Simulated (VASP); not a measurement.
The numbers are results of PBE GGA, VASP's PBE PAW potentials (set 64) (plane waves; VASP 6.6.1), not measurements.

VASP ran on this input.

### INCAR
```
ALGO  =  Normal
EDIFF  =  1E-6
ENCUT  =  400
GGA  =  PE
ISIF  =  2
ISMEAR  =  0
LASPH  =  .TRUE.
LCHARG  =  .FALSE.
LMAXMIX  =  4
LREAL  =  .FALSE.
LWAVE  =  .FALSE.
NELM  =  100
PREC  =  Accurate
SIGMA  =  0.05
SYSTEM  =  CdSe
```

KPOINTS:
```
Automatic mesh
0
Gamma
7 7 7
0 0 0
```

### POSCAR
```
CdSe
1
    0.0000000000     2.9431100000     2.9914150000
    3.0412190000     0.0000000000     2.9914150000
    3.0412190000     2.9431100000     0.0000000000
Cd Se
1 1
Direct
  0.0000000000   0.0000000000   0.0000000000
  0.2335390000   0.2664610000   0.2664610000
```

POTCAR, in this order: Cd Se (PBE.64 set). Program: vasp_std.

The resulting files:

**OUTCAR**
```
 ion  position               nearest neighbor table
   1  0.000  0.000  0.000-   2 2.53   2 2.53   2 2.65   2 2.65
   2  0.234  0.266  0.266-   1 2.53   1 2.53   1 2.65   1 2.65
  LATTYP: Found a face centered orthorhombic cell.
 ALAT       =     5.8862200000
 B/A-ratio  =     1.0164129102
 C/A-ratio  =     1.0333351455
 Subroutine PRICEL returns:
 Original cell was already a primitive cell.
 Subroutine GETGRP returns: Found  2 space group operations
The static configuration has the point symmetry C_2 .
The dynamic configuration has the point symmetry C_2 .
 Subroutine INISYM returns: Found  2 space group operations
 Subroutine IBZKPT returns following result:
 Found    100 irreducible k-points:

 Following reciprocal coordinates:
            Coordinates               Weight
  0.000000  0.000000  0.000000      1.000000
  0.142857 -0.000000  0.000000      4.000000
  0.000000  0.000000  0.142857      4.000000
  0.285714  0.000000  0.000000      4.000000
  0.000000 -0.000000  0.285714      4.000000
  0.428571  0.000000  0.000000      4.000000
  0.000000  0.000000  0.428571      4.000000
...
```

OSZICAR:
```
       N       E                     dE             d eps       ncg     rms          rms(c)
DAV:   1     0.945715876709E+02    0.94572E+02   -0.79446E+03  2672   0.102E+03
DAV:   2    -0.206730577767E+01   -0.96639E+02   -0.93271E+02  3030   0.272E+02
DAV:   3    -0.571101155658E+01   -0.36437E+01   -0.36367E+01  3055   0.552E+01
DAV:   4    -0.572728038976E+01   -0.16269E-01   -0.16268E-01  2880   0.361E+00
DAV:   5    -0.572738110676E+01   -0.10072E-03   -0.10072E-03  3075   0.257E-01    0.738E+00
DAV:   6    -0.537432799256E+01    0.35305E+00   -0.65736E-01  3484   0.113E+01    0.559E+00
DAV:   7    -0.535042152507E+01    0.23906E-01   -0.18536E-01  2880   0.332E+00    0.228E+00
DAV:   8    -0.535102115329E+01   -0.59963E-03   -0.18420E-02  2720   0.207E+00    0.269E-01
DAV:   9    -0.535108150383E+01   -0.60351E-04   -0.23056E-03  3075   0.767E-01    0.644E-02
DAV:  10    -0.535114688342E+01   -0.65380E-04   -0.25867E-04  2735   0.244E-01    0.460E-02
DAV:  11    -0.535118613281E+01   -0.39249E-04   -0.67423E-05  2625   0.648E-02    0.121E-02
DAV:  12    -0.535118635732E+01   -0.22452E-06   -0.60582E-06  3290   0.386E-02
   1 F= -.53511864E+01 E0= -.53511864E+01  d E =-.452875E-11
```

OUTCAR:
```
------------------------ aborting loop because EDIFF is reached ----------------------------------------
  FORCE on cell =-STRESS in cart. coord.  units (eV):
  Direction    XX          YY          ZZ          XY          YZ          ZX
  --------------------------------------------------------------------------------------
  Total        1.9484987      2.1819946      2.1374293      0.0000000     -0.9244529      0.0000000
  in kB       58.2974901     65.2834966     63.9501374      0.0000000    -27.6588742      0.0000000
  external PRESSURE =      62.5103747 kB  Pullay stress =       0.0000000 kB
  volume of cell :       53.55
      direct lattice vectors                 reciprocal lattice vectors
     0.000000000  2.943110000  2.991415000    -0.164407759  0.169888315  0.167144980
     3.041219000  0.000000000  2.991415000     0.164407759 -0.169888315  0.167144980
     3.041219000  2.943110000  0.000000000     0.164407759  0.169888315 -0.167144980
  FREE ENERGIE OF THE ION-ELECTRON SYSTEM (eV)
  ---------------------------------------------------
  free  energy   TOTEN  =        -5.3511863573 eV

  energy  without entropy=       -5.3511863573  energy(sigma->0) =       -5.35118636
```
(Selected blocks of OUTCAR.)

The compound is CdSe in the zinc blende structure, whereas wurtzite is the usual form. The cell was not relaxed at this level, atoms are displaced from their ideal sites.
